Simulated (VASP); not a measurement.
# DyN (Fm-3m) in VASP: single point with LDA+U

Aim: the single point of DyN with LDA+U.

Everything below comes from runs of VASP 6.6.1. Logs are shortened: lines on timing, memory, paths and dates and some standing lists are left out, and cuts for length are marked.

## Step 1: The cell of the first run

Symmetry: Fm-3m, No. 225, cubic system. Conventional cell: a = 4.905 Å, b = 4.905 Å, c = 4.905 Å, α = 90.00°, β = 90.00°, γ = 90.00°. Within 3.2 Å of Dy (site symmetry m-3m) lie 6 N at 2.45 Å. Within 3.2 Å of N (site symmetry m-3m) lie 6 Dy at 2.45 Å.

## Step 2: Single point, LDA+U, collinear spin, ferromagnetic start

Contents of INCAR:

```
PREC     = Accurate       # precision mode
ENCUT    = 600            # plane-wave cutoff, eV
EDIFF    = 1E-6           # SCF threshold, eV
ISMEAR   = 0              # smearing method
SIGMA    = 0.05           # smearing width, eV
LREAL    = False          # projectors in reciprocal space
LASPH    = True           # aspherical terms in the spheres
NELM     = 200            # most SCF steps
ALGO     = Normal         # electronic algorithm
ISIF     = 2              # what is computed and relaxed
LWAVE    = False          # write WAVECAR
LCHARG   = False          # write CHGCAR
ISPIN    = 2              # spin polarisation
MAGMOM   = 5.42 -0.03     # initial moments
LORBIT   = 11             # projections on sites
LMAXMIX  = 6              # l up to which the mixer works
LDAU     = True           # DFT+U
LDAUTYPE = 1            
LDAUL    = 3 -1           # shell
LDAUU    = 4 0            # U, eV
LDAUJ    = 0.9 0        
LDAUPRINT= 1            
GGA      = CA             # functional
NBANDS   = 24             # bands
GGA_COMPAT= False
```

Contents of KPOINTS:

```
regular mesh
0
Gamma
  7 7 7
```

Contents of POSCAR:

```
DyN
1.0
    0.0000000000      2.4525005700      2.4525005700
    2.4525005700      0.0000000000      2.4525005700
    2.4525005700      2.4525005700      0.0000000000
Dy N
1 1
Direct
    0.5000000000      0.5000000000      0.5000000000
    0.0000000000      0.0000000000      0.0000000000
```

Potentials or basis: VASP PAW PBE potentials, release 64 (Dy, N).

On the command line:

```
cat potpaw_PBE.64/Dy/POTCAR potpaw_PBE.64/N/POTCAR > POTCAR
mpirun -np 1 vasp_std > vasp.out
```

OUTCAR:

```text
PREC = Accurate
   ENCUT = 600
   EDIFF = 1E-6
   ISMEAR = 0
   LREAL = False
   LASPH = True
   NELM = 200
   ISIF = 2
   ISPIN = 2
   LORBIT = 11
   GGA = CA

 ion  position               nearest neighbor table
   1  0.500  0.500  0.500-   2 2.45   2 2.45   2 2.45   2 2.45   2 2.45   2 2.45
   2  0.000  0.000  0.000-   1 2.45   1 2.45   1 2.45   1 2.45   1 2.45   1 2.45

  LATTYP: Found a face centered cubic cell.
 ALAT       =     4.9050011400

  Lattice vectors:

 A1 = (   0.0000000000,   2.4525005700,   2.4525005700)
 A2 = (   2.4525005700,   0.0000000000,   2.4525005700)
 A3 = (   2.4525005700,   2.4525005700,   0.0000000000)

Analysis of symmetry for initial positions (statically):
=====================================================================
 Subroutine PRICEL returns:
 Original cell was already a primitive cell.

 Routine SETGRP: Setting up the symmetry group for a
 face centered cubic supercell.

 Subroutine GETGRP returns: Found 48 space group operations
 (whereof 48 operations were pure point group operations)
 out of a pool of 48 trial point group operations.

The static configuration has the point symmetry O_h .

Analysis of symmetry for dynamics (positions and initial velocities):
=====================================================================
 Subroutine PRICEL returns:
 Original cell was already a primitive cell.

 Routine SETGRP: Setting up the symmetry group for a
 face centered cubic supercell.

 Subroutine GETGRP returns: Found 48 space group operations
 (whereof 48 operations were pure point group operations)
 out of a pool of 48 trial point group operations.

The dynamic configuration has the point symmetry O_h .

Analysis of structural, dynamic, and magnetic symmetry:
=====================================================================
 Subroutine PRICEL returns:
 Original cell was already a primitive cell.

 Routine SETGRP: Setting up the symmetry group for a
 face centered cubic supercell.

 Subroutine GETGRP returns: Found 48 space group operations
[... 176 lines left out ...]
  o =  0.9972  v =  0.0000  0.0000 -0.0000  0.0000 -0.0000  1.0000 -0.0000  0.0000  0.0000  0.0000  0.0000  0.0000  0.0000  0.0000      0.0000  0.0000  0.0000  0.0000  0.0000  0.0000  0.0000  0.0000  0.0000  0.0000  0.0000  0.0000  0.0000  0.0000
  o =  0.9996  v =  0.0000  0.0000  0.0000 -0.0001  0.6124 -0.0000 -0.7906  0.0000  0.0000  0.0000  0.0000  0.0000  0.0000  0.0000      0.0000  0.0000  0.0000  0.0000  0.0000  0.0000  0.0000  0.0000  0.0000  0.0000  0.0000  0.0000  0.0000  0.0000
  o =  0.9996  v =  0.7906  0.0000  0.6124 -0.0000 -0.0000 -0.0000  0.0000  0.0000  0.0000  0.0000  0.0000  0.0000  0.0000  0.0000      0.0000  0.0000  0.0000  0.0000  0.0000  0.0000  0.0000  0.0000  0.0000  0.0000  0.0000  0.0000  0.0000  0.0000
  o =  0.9996  v = -0.0000 -0.0000 -0.0000 -1.0000 -0.0001  0.0000  0.0001  0.0000  0.0000  0.0000  0.0000  0.0000  0.0000  0.0000      0.0000  0.0000  0.0000  0.0000  0.0000  0.0000  0.0000  0.0000  0.0000  0.0000  0.0000  0.0000  0.0000  0.0000

 number of electron      25.0000006 magnetization       5.0325387

 Free energy of the ion-electron system (eV)
  ---------------------------------------------------
  ext. energy  EPLUGINS =         0.00000000
  ---------------------------------------------------
  free energy    TOTEN  =       -18.99522866 eV

  energy without entropy =      -18.98716838  energy(sigma->0) =      -18.99119852

 E-fermi :   3.4916     XC(G=0): -12.2783

 val. band max:        3.4851986766   @ k =  -0.2857   0.1429   0.0000
 cond. band min:       3.5095760939   @ k =  -0.2857   0.1429   0.0000
 fundamental gap:      0.0243774173
 Fermi energy:         3.4916218023

 spin component 1

 k-point     1 :       0.0000    0.0000    0.0000
  band No.  band energies     occupation
      1     -42.5410      1.00000
      2     -18.0219      1.00000
      3     -18.0219      1.00000
      4     -18.0219      1.00000
      5      -9.7403      1.00000
      6      -2.1596      1.00000
[... 529 lines left out ...]
     23      17.3525      0.00000
     24      19.9638      0.00000
 Fermi energy:         3.4916218023

 spin component 2

 k-point     1 :       0.0000    0.0000    0.0000
  band No.  band energies     occupation
      1     -40.5849      1.00000
      2     -16.5695      1.00000
      3     -16.5695      1.00000
      4     -16.5695      1.00000
      5      -9.5686      1.00000
      6       2.0475      1.00000
[... 529 lines left out ...]
     23      17.9832      0.00000
     24      20.5754      0.00000

------------------------ aborting loop because EDIFF is reached ----------------------------------------

  FORCE on cell =-STRESS in cart. coord.  units (eV):
  Direction    XX          YY          ZZ          XY          YZ          ZX
  --------------------------------------------------------------------------------------
  -------------------------------------------------------------------------------------
  Total       -1.8738643     -1.8738643     -1.8738643      0.0000000      0.0000000      0.0000000
  in kB     -101.7633452   -101.7633452   -101.7633452      0.0000000      0.0000000      0.0000000
  external PRESSURE =    -101.7633452 kB  Pullay stress =       0.0000000 kB

 VOLUME and BASIS-vectors are now :
 -----------------------------------------------------------------------------
  energy-cutoff  :      600.00
  volume of cell :       29.50
      direct lattice vectors                 reciprocal lattice vectors
     0.000000000  2.452500570  2.452500570    -0.203873551  0.203873551  0.203873551
     2.452500570  0.000000000  2.452500570     0.203873551 -0.203873551  0.203873551
     2.452500570  2.452500570  0.000000000     0.203873551  0.203873551 -0.203873551

 POSITION                                       TOTAL-FORCE (eV/Angst)
 -----------------------------------------------------------------------------------
      2.45250      2.45250      2.45250        -0.000000      0.000000      0.000000
      0.00000      0.00000      0.00000         0.000000     -0.000000     -0.000000
 -----------------------------------------------------------------------------------
    total drift:                                0.000000      0.000000      0.000000

  FREE ENERGIE OF THE ION-ELECTRON SYSTEM (eV)
  ---------------------------------------------------
  free  energy   TOTEN  =       -18.9952286632 eV

  energy  without entropy=      -18.9871683845  energy(sigma->0) =      -18.99119852

 total charge

# of ion       s       p       d       f       tot
--------------------------------------------------
    1        2.101   5.888   0.648   9.103  17.740
    2        1.231   2.363   0.000   0.000   3.594
--------------------------------------------------
tot          3.332   8.251   0.648   9.103  21.334

 magnetization (x)

# of ion       s       p       d       f       tot
--------------------------------------------------
    1        0.004  -0.045   0.037   4.855   4.851
    2       -0.000   0.061   0.000   0.000   0.060
--------------------------------------------------
tot          0.003   0.016   0.037   4.855   4.911
```

OSZICAR:

```text
N       E                     dE             d eps       ncg     rms          rms(c)
DAV:   1     0.133152833427E+03    0.13315E+03   -0.92571E+03  2736   0.602E+03
DAV:   2    -0.292300484137E+01   -0.13608E+03   -0.11876E+03  2624   0.523E+02
DAV:   3    -0.193048456630E+02   -0.16382E+02   -0.15948E+02  2888   0.108E+02
[... 38 lines left out ...]
DAV:  42    -0.189954438384E+02   -0.55902E-04   -0.17541E-04  2864   0.313E-01    0.153E+00
DAV:  43    -0.189952302854E+02    0.21355E-03   -0.34860E-04  3096   0.828E-01    0.544E-01
DAV:  44    -0.189952298993E+02    0.38611E-06   -0.96021E-05  3448   0.214E-01    0.152E-01
DAV:  45    -0.189952302174E+02   -0.31809E-06   -0.11812E-05  3120   0.423E-02    0.934E-02
DAV:  46    -0.189952285511E+02    0.16663E-05   -0.46772E-06  2320   0.923E-02    0.143E-02
DAV:  47    -0.189952286632E+02   -0.11213E-06   -0.74349E-07  1352   0.797E-03
   1 F= -.18995229E+02 E0= -.18991199E+02  d E =-.806028E-02  mag=     5.0326
```

Run time: 81 s. Hardware: 1 thread of Intel Xeon 8481C, shared host; peak memory 0.19 GiB.

What came out:

```
Free energy                                           : -18.9952 eV
Pressure                                              : -10.2 GPa
Band gap on the k mesh                                : zero (filled and empty bands overlap)
Net moment                                            : 5.03 μB per cell
Site moments                                          : Dy +4.85; N +0.06 μB
Valence electrons inside the program's atomic spheres : Dy 17.74; N 3.59
```

Eigenvalues of the final occupation matrices:
| site | spin | trace | eigenvalues |
| --- | --- | --- | --- |
| site 1 f | 1 | 6.99 | 1.00 1.00 1.00 1.00 1.00 1.00 1.00 |
| site 1 f | 2 | 2.13 | 0.01 0.01 0.01 0.02 0.70 0.70 0.70 |

Caveat: the magnetic or orbital state may not be the lowest; the cell stands under tension; the PAW data sets were made with another functional, which shifts forces and pressure a little; spin-orbit coupling is left out, which moves the levels of the heavy elements. The state reached can hang on the start; a lower one may exist.

The gap in the log of VASP goes by the Fermi energy; the results here count the filled bands.